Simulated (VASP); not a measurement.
# Y3SnPb (Pm-3m) in VASP: a series of runs

Y3SnPb is run at these levels: r2SCAN; tasks: single point.

Program: VASP 6.6.1. These are calculated values, not measurements. Logs are shortened: lines on timing, memory, paths and dates and some standing lists are left out, and cuts for length are marked.

### Step 1. The cell of the first run

It takes space group Pm-3m (No. 221, cubic). The conventional cell has a = 5.639 Å, b = 5.639 Å, c = 5.639 Å, α = 90.00°, β = 90.00°, γ = 90.00°. Within 5.2 Å of Pb (site symmetry m-3m) lie 12 Y at 3.99 Å and 8 Sn at 4.88 Å. Sn (site symmetry m-3m) has 6 Y at 2.82 Å within 3.7 Å. Within 3.7 Å of Y (site symmetry 4/mmm) lie 2 Sn at 2.82 Å.

### Step 2. Single point, r2SCAN

File POSCAR:

```
Y3SnPb
1.0
    5.6391816900      0.0000000000      0.0000000000
    0.0000000000      5.6391816900      0.0000000000
    0.0000000000      0.0000000000      5.6391816900
Pb Sn Y
1 1 3
Direct
    0.0000000000      0.0000000000      0.0000000000
    0.5000000000      0.5000000000      0.5000000000
    0.5000000000      0.5000000000      0.0000000000
    0.0000000000      0.5000000000      0.5000000000
    0.5000000000      0.0000000000      0.5000000000
```

File INCAR.step1:

```
SYSTEM = Y3SnPb
PREC = Accurate ; ENCUT = 520
ISMEAR = 1 ; SIGMA = 0.1
LREAL = .FALSE. ; LASPH = .TRUE.
NELM = 60 ; NBANDS = 38
GGA = PE ; ALGO = Normal
EDIFF = 1E-4 ; LWAVE = .TRUE.
LCHARG = .FALSE.
```

File INCAR.step2:

```
SYSTEM = Y3SnPb
PREC = Accurate ; ENCUT = 520
EDIFF = 1E-6 ; ISMEAR = 1
SIGMA = 0.1 ; LREAL = .FALSE.
LASPH = .TRUE. ; NELM = 60
ALGO = Normal ; ISIF = 2
LWAVE = .FALSE. ; LCHARG = .FALSE.
METAGGA = R2SCAN ; LMIXTAU = .TRUE.
NBANDS = 38 ; ISTART = 1
```

File KPOINTS:

```
regular mesh
0
G
  4 4 4
  0 0 0
```

Potentials or basis: VASP PAW PBE potentials, release 64 (Pb_d, Sn_d, Y_sv).

Command:

```
> cat potpaw_PBE.64/Pb_d/POTCAR potpaw_PBE.64/Sn_d/POTCAR potpaw_PBE.64/Y_sv/POTCAR > POTCAR
> cp INCAR.step1 INCAR
> mpirun -np 1 vasp_std > vasp.out
> cp INCAR.step2 INCAR
> mpirun -np 1 vasp_std > vasp.out
```

OUTCAR:

```text
SYSTEM = Y3SnPb
   PREC = Accurate
   ENCUT = 520
   EDIFF = 1E-6
   ISMEAR = 1
   LREAL = .FALSE.
   LASPH = .TRUE.
   NELM = 60
   ISIF = 2
   METAGGA = R2SCAN
   ISTART = 1

 ion  position               nearest neighbor table
   1  0.000  0.000  0.000-   3 3.99   4 3.99   5 3.99   4 3.99   5 3.99   3 3.99   4 3.99   4 3.99
                             3 3.99   5 3.99   5 3.99   3 3.99
   2  0.500  0.500  0.500-   3 2.82   4 2.82   5 2.82   3 2.82   5 2.82   4 2.82
   3  0.500  0.500  0.000-   2 2.82   2 2.82   4 3.99   5 3.99   1 3.99   4 3.99   5 3.99   1 3.99
                             5 3.99   5 3.99   1 3.99   4 3.99   4 3.99   1 3.99
   4  0.000  0.500  0.500-   2 2.82   2 2.82   3 3.99   5 3.99   1 3.99   3 3.99   1 3.99   5 3.99
                             1 3.99   1 3.99   3 3.99   5 3.99   3 3.99   5 3.99
   5  0.500  0.000  0.500-   2 2.82   2 2.82   3 3.99   4 3.99   1 3.99   3 3.99   1 3.99   3 3.99
                             4 3.99   3 3.99   1 3.99   4 3.99   1 3.99   4 3.99

  LATTYP: Found a simple cubic cell.
 ALAT       =     5.6391816900

  Lattice vectors:

 A1 = (   5.6391816900,   0.0000000000,   0.0000000000)
 A2 = (   0.0000000000,   5.6391816900,   0.0000000000)
 A3 = (   0.0000000000,   0.0000000000,   5.6391816900)

Analysis of symmetry for initial positions (statically):
=====================================================================
 Subroutine PRICEL returns:
 Original cell was already a primitive cell.

 Routine SETGRP: Setting up the symmetry group for a
 simple cubic supercell.

 Subroutine GETGRP returns: Found 48 space group operations
 (whereof 48 operations were pure point group operations)
 out of a pool of 48 trial point group operations.

The static configuration has the point symmetry O_h .

Analysis of symmetry for dynamics (positions and initial velocities):
=====================================================================
 Subroutine PRICEL returns:
 Original cell was already a primitive cell.

 Routine SETGRP: Setting up the symmetry group for a
 simple cubic supercell.

 Subroutine GETGRP returns: Found 48 space group operations
 (whereof 48 operations were pure point group operations)
 out of a pool of 48 trial point group operations.

The dynamic configuration has the point symmetry O_h .

 Subroutine INISYM returns: Found 48 space group operations
 (whereof 48 operations are pure point group operations),
 and found     1 'primitive' translations

----------------------------------------------------------------------------------------

                                     Primitive cell

  volume of cell :     179.3281

  direct lattice vectors                    reciprocal lattice vectors
     5.639181690  0.000000000  0.000000000     0.177330694  0.000000000  0.000000000
     0.000000000  5.639181690  0.000000000     0.000000000  0.177330694  0.000000000
     0.000000000  0.000000000  5.639181690     0.000000000  0.000000000  0.177330694

  length of vectors
     5.639181690  5.639181690  5.639181690     0.177330694  0.177330694  0.177330694

  position of ions in fractional coordinates (direct lattice)
     0.000000000  0.000000000  0.000000000
     0.500000000  0.500000000  0.500000000
     0.500000000  0.500000000  0.000000000
     0.000000000  0.500000000  0.500000000
     0.500000000  0.000000000  0.500000000

  ion indices of the primitive-cell ions
   primitive index   ion index
                 1           1
                 2           2
                 3           3
                 4           4
                 5           5

----------------------------------------------------------------------------------------

 KPOINTS: regular mesh

Automatic generation of k-mesh.
 Grid dimensions read from file:
 generate k-points for:    4    4    4

 Generating k-lattice:

  Cartesian coordinates                     Fractional coordinates (reciprocal lattice)
     0.044332673  0.000000000  0.000000000     0.250000000  0.000000000  0.000000000
     0.000000000  0.044332673  0.000000000     0.000000000  0.250000000  0.000000000
     0.000000000  0.000000000  0.044332673     0.000000000  0.000000000  0.250000000

  Length of vectors
     0.044332673  0.044332673  0.044332673

  Shift w.r.t. Gamma in fractional coordinates (k-lattice)
     0.000000000  0.000000000  0.000000000

 Subroutine IBZKPT returns following result:
 ===========================================

 Found     10 irreducible k-points:

 Following reciprocal coordinates:
            Coordinates               Weight
  0.000000  0.000000  0.000000      1.000000
  0.250000  0.000000  0.000000      6.000000
  0.500000  0.000000  0.000000      3.000000
  0.250000  0.250000  0.000000     12.000000
  0.500000  0.250000  0.000000     12.000000
  0.500000  0.500000  0.000000      3.000000
  0.250000  0.250000  0.250000      8.000000
  0.500000  0.250000  0.250000     12.000000
  0.500000  0.500000  0.250000      6.000000
  0.500000  0.500000  0.500000      1.000000
   k-points           NKPTS =     10   k-points in BZ     NKDIM =     10   number of bands    NBANDS=     38
   number of dos      NEDOS =    301   number of ions     NIONS =      5
   total plane-waves  NPLWV =  74088
   dimension x,y,z NGX =    42 NGY =   42 NGZ =   42
   dimension x,y,z NGXF=    84 NGYF=   84 NGZF=   84
   ions per type =               1   1   3
   NGX,Y,Z   is equivalent  to a cutoff of  12.38, 12.38, 12.38 a.u.
   NGXF,Y,Z  is equivalent  to a cutoff of  24.76, 24.76, 24.76 a.u.
 SYSTEM =  Y3SnPb
   PREC   = accura    normal or accurate (medium, high low for compatibility)
   ISTART =      1    job   : 0-new  1-cont  2-samecut
   ICHARG =      0    charge: 1-file 2-atom 10-const
   ISPIN  =      1    spin polarized calculation?
   LNONCOLLINEAR =      F non collinear calculations
   LSORBIT =      F    spin-orbit coupling
   LASPH  =      T    aspherical Exc in radial PAW
   ENCUT  =  520.0 eV  38.22 Ry    6.18 a.u.  10.49 10.49 10.49*2*pi/ulx,y,z
   NELM   =     60;   NELMIN=  2; NELMDL=  0     # of ELM steps
   EDIFF  = 0.1E-05   stopping-criterion for ELM
   LREAL  =      F    real-space projection
   EDIFFG = 0.1E-04   stopping-criterion for IOM
   NSW    =      0    number of steps for IOM
   IBRION =     -1    ionic relax: 0-MD 1-quasi-New 2-CG
   NFREE  =      0    steps in history (QN), initial steepest desc. (CG)
   ISIF   =      2    stress and relaxation
   ISYM   =      2    0-nonsym 1-usesym 2-fastsym
   POTIM  = 0.5000    time-step for ionic-motion
   TEBEG  =    0.0;   TEEND  =   0.0 temperature during run
   PSTRESS=    0.0 pullay stress
   NELECT =      61.0000    total number of electrons
   NUPDOWN=      -1.0000    fix difference up-down
   EMIN   =  10.00;   EMAX   =-10.00  energy-range for DOS
   EFERMI =   0.00;   METHOD = LEGACY
   ISMEAR =     1;   SIGMA  =   0.10  broadening in eV -4-tet -1-fermi 0-gaus
   EFERMI_NEDOS =   21; number of points for ismear=-14 and -15
   IALGO  =     38    algorithm
   IMIX   =      4    mixing-type and parameters
     AMIX     =   0.40;   BMIX     =  1.00
     AMIX_MAG =   1.60;   BMIX_MAG =  1.00
  volume/ion in A,a.u.               =      35.87       242.03
  Fermi-wavevector in a.u.,A,eV,Ry     =   1.142796  2.159571 17.768971  1.305983
  Thomas-Fermi vector in A             =   2.279493
   LORBIT       =      0    0 simple, 1 ext, 2 COOP (PROOUT), +10 PAW based schemes
   METAGGA = R2SCAN    functional components
   LHFCALC =     F    Hartree Fock is set to
   AEXX    =    0.0000 exact exchange contribution
   IVDW    =     0    specifies the selected vdW correction
   LEPSILON=     F    determine dielectric tensor
   LRPA    =     F    only Hartree local field effects (RPA)
 non-spin polarized calculation
 Methfessel and Paxton  Order N= 1 SIGMA  =   0.10
  energy-cutoff  :      520.00
  volume of cell :      179.33
 maximum number of plane-waves:      4842
 NGX is ok and might be reduce to    42
   NGX = 21   NGY = 21   NGZ = 21

 number of electron      61.0000027 magnetization

 Free energy of the ion-electron system (eV)
  ---------------------------------------------------
  ext. energy  EPLUGINS =         0.00000000
  ---------------------------------------------------
  free energy    TOTEN  =      -142.73593973 eV

  energy without entropy =     -142.73848300  energy(sigma->0) =     -142.73678749

 E-fermi :   4.0177     XC(G=0):  -9.6326

 val. band max:        3.8993051599   @ k =   0.2500   0.2500   0.0000
 cond. band min:       4.0401728889   @ k =   0.2500   0.0000   0.0000
 fundamental gap:      0.1408677289
 Fermi energy:         4.0177344981

 k-point     1 :       0.0000    0.0000    0.0000
  band No.  band energies     occupation
      1     -41.2242      2.00000
      2     -41.2062      2.00000
      3     -41.2062      2.00000
      4     -20.6248      2.00000
      5     -20.6248      2.00000
      6     -20.6248      2.00000
[... 30 lines left out ...]
     37       6.1408      0.00000
     38       6.1409      0.00000

 k-point     2 :       0.2500    0.0000    0.0000
  band No.  band energies     occupation
      1     -41.2218      2.00000
      2     -41.2082      2.00000
      3     -41.2062      2.00000
      4     -20.6328      2.00000
      5     -20.6135      2.00000
      6     -20.6135      2.00000
[... 30 lines left out ...]
     37       5.8461     -0.00000
     38       6.4751      0.00000

 k-point     3 :       0.5000    0.0000    0.0000
  band No.  band energies     occupation
      1     -41.2182      2.00000
      2     -41.2113      2.00000
      3     -41.2062      2.00000
      4     -20.6495      2.00000
      5     -20.5969      2.00000
      6     -20.5969      2.00000
[... 30 lines left out ...]
     37       5.5927     -0.00000
     38       6.0322      0.00000

 k-point     4 :       0.2500    0.2500    0.0000
  band No.  band energies     occupation
      1     -41.2196      2.00000
      2     -41.2087      2.00000
      3     -41.2073      2.00000
      4     -20.6425      2.00000
      5     -20.6101      2.00000
      6     -20.6019      2.00000
[... 30 lines left out ...]
     37       6.1974      0.00000
     38       6.3916      0.00000

 k-point     5 :       0.5000    0.2500    0.0000
  band No.  band energies     occupation
      1     -41.2162      2.00000
      2     -41.2113      2.00000
      3     -41.2077      2.00000
      4     -20.6618      2.00000
      5     -20.6046      2.00000
      6     -20.6025      2.00000
[... 30 lines left out ...]
     37       6.1205      0.00000
     38       6.3073      0.00000

 k-point     6 :       0.5000    0.5000    0.0000
  band No.  band energies     occupation
      1     -41.2122      2.00000
      2     -41.2113      2.00000
      3     -41.2113      2.00000
      4     -20.6867      2.00000
      5     -20.6213      2.00000
      6     -20.6131      2.00000
[... 30 lines left out ...]
     37       5.9949     -0.00000
     38       6.1463      0.00000

 k-point     7 :       0.2500    0.2500    0.2500
  band No.  band energies     occupation
      1     -41.2178      2.00000
      2     -41.2087      2.00000
      3     -41.2087      2.00000
      4     -20.6528      2.00000
      5     -20.6064      2.00000
      6     -20.6064      2.00000
[... 30 lines left out ...]
     37       6.0577      0.00000
     38       6.1276      0.00000

 k-point     8 :       0.5000    0.2500    0.2500
  band No.  band energies     occupation
      1     -41.2147      2.00000
      2     -41.2113      2.00000
      3     -41.2087      2.00000
      4     -20.6748      2.00000
      5     -20.6089      2.00000
      6     -20.6046      2.00000
[... 30 lines left out ...]
     37       5.8017     -0.00000
     38       6.2291      0.00000

 k-point     9 :       0.5000    0.5000    0.2500
  band No.  band energies     occupation
      1     -41.2117      2.00000
      2     -41.2113      2.00000
      3     -41.2113      2.00000
      4     -20.7000      2.00000
      5     -20.6210      2.00000
      6     -20.6130      2.00000
[... 30 lines left out ...]
     37       5.3928     -0.00000
     38       6.3858      0.00000

 k-point    10 :       0.5000    0.5000    0.5000
  band No.  band energies     occupation
      1     -41.2113      2.00000
      2     -41.2113      2.00000
      3     -41.2113      2.00000
      4     -20.7246      2.00000
      5     -20.6208      2.00000
      6     -20.6208      2.00000
[... 30 lines left out ...]
     37       5.1903     -0.00000
     38       6.6137      0.00000

------------------------ aborting loop because EDIFF is reached ----------------------------------------

  FORCE on cell =-STRESS in cart. coord.  units (eV):
  Direction    XX          YY          ZZ          XY          YZ          ZX
  --------------------------------------------------------------------------------------
  -------------------------------------------------------------------------------------
  Total       -0.0170103     -0.0170103     -0.0170103      0.0000000     -0.0000000     -0.0000000
  in kB       -0.1519755     -0.1519755     -0.1519755      0.0000000     -0.0000000     -0.0000000
  external PRESSURE =      -0.1519755 kB  Pullay stress =       0.0000000 kB

 VOLUME and BASIS-vectors are now :
 -----------------------------------------------------------------------------
  energy-cutoff  :      520.00
  volume of cell :      179.33
      direct lattice vectors                 reciprocal lattice vectors
     5.639181690  0.000000000  0.000000000     0.177330694  0.000000000  0.000000000
     0.000000000  5.639181690  0.000000000     0.000000000  0.177330694  0.000000000
     0.000000000  0.000000000  5.639181690     0.000000000  0.000000000  0.177330694

 POSITION                                       TOTAL-FORCE (eV/Angst)
 -----------------------------------------------------------------------------------
      0.00000      0.00000      0.00000         0.000000      0.000000      0.000000
      2.81959      2.81959      2.81959         0.000000      0.000000      0.000000
      2.81959      2.81959      0.00000         0.000000      0.000000      0.000000
      0.00000      2.81959      2.81959         0.000000      0.000000      0.000000
      2.81959      0.00000      2.81959         0.000000      0.000000      0.000000
 -----------------------------------------------------------------------------------
    total drift:                                0.000000     -0.000000     -0.000000

  FREE ENERGIE OF THE ION-ELECTRON SYSTEM (eV)
  ---------------------------------------------------
  free  energy   TOTEN  =      -142.7359397289 eV

  energy  without entropy=     -142.7384830018  energy(sigma->0) =     -142.73678749
```

Wall time 9.7 min (1 thread of Intel Xeon 8259CL, shared host); peak memory 0.34 GiB.

What came out:

- Free energy: -142.7359 eV
- Pressure: 0.0 GPa
- Band gap on the k mesh: zero (an odd number of electrons rules out a gap without spin polarisation)

Caveat: the PAW data sets were made with another functional, which shifts forces and pressure a little; spin-orbit coupling is left out, which moves the levels of the heavy elements.

### Step 3. Single point, r2SCAN

This run uses another cell than the first one, of 36.58 Å³/atom.

POSCAR: that of step 2 with these lines changed.

```diff
@@ -2,5 +2,5 @@
 1.0
-    5.6391816900      0.0000000000      0.0000000000
-    0.0000000000      5.6391816900      0.0000000000
-    0.0000000000      0.0000000000      5.6391816900
+    5.6765283524      0.0000000000      0.0000000000
+    0.0000000000      5.6765283524      0.0000000000
+    0.0000000000      0.0000000000      5.6765283524
 Pb Sn Y
```

File INCAR.step1:

```
SYSTEM = Y3SnPb
PREC = Accurate ; ENCUT = 520
ISMEAR = 1 ; SIGMA = 0.1
LREAL = .False. ; LASPH = .True.
NELM = 100 ; NBANDS = 38
GGA = PE ; ALGO = Normal
EDIFF = 1E-4 ; LWAVE = .True.
LCHARG = .False.
```

File INCAR.step2:

```
SYSTEM = Y3SnPb
PREC = Accurate ; ENCUT = 520
EDIFF = 1E-6 ; ISMEAR = 1
SIGMA = 0.1 ; LREAL = .False.
LASPH = .True. ; NELM = 100
ALGO = Normal ; ISIF = 2
LWAVE = .False. ; LCHARG = .True.
METAGGA = R2SCAN ; LMIXTAU = .True.
LELF = .True. ; LVHAR = .True.
NBANDS = 38 ; ISTART = 1
```

File KPOINTS:

```
Automatic mesh
0
Gamma
  4 4 4
  0 0 0
```

Potentials or basis: VASP PAW PBE potentials, release 64 (Pb_d, Sn_d, Y_sv).

Command:

```
> cat potpaw_PBE.64/Pb_d/POTCAR potpaw_PBE.64/Sn_d/POTCAR potpaw_PBE.64/Y_sv/POTCAR > POTCAR
> cp INCAR.step1 INCAR
> mpirun -np 1 vasp_std > vasp.out
> cp INCAR.step2 INCAR
> mpirun -np 1 vasp_std > vasp.out
```

Run time: 7.9 min. Hardware: 1 thread of Intel Xeon 8259CL, shared host; peak memory 0.33 GiB.

The run converged. Its results:

| Quantity | Value |
| --- | --- |
| Free energy | -142.7266 eV |
| Pressure | -0.9 GPa |
| Band gap on the k mesh | zero (an odd number of electrons rules out a gap without spin polarisation) |

Levels at points of the mesh, in eV from the Fermi level:
```tsv
k point	band 26	band 27	band 28	band 29	band 30	band 31	band 32	band 33	band 34	band 35
(0.00, 0.00, 0.00)	-1.67	-1.67	-0.55	-0.55	-0.49	-0.49	-0.49	-0.32	0.81	0.81
(0.50, 0.00, 0.00)	-2.61	-1.76	-1.76	-1.20	-1.20	-0.25	0.36	0.61	1.19	1.52
(0.50, 0.50, 0.00)	-3.88	-2.16	-1.46	-1.46	-1.15	0.48	0.48	0.94	1.11	1.11
(0.50, 0.50, 0.50)	-3.80	-3.80	-1.66	-1.66	-1.66	0.83	0.83	0.83	1.11	1.11
```

Caveat: the PAW data sets were made with another functional, which shifts forces and pressure a little; spin-orbit coupling is left out, which moves the levels of the heavy elements.
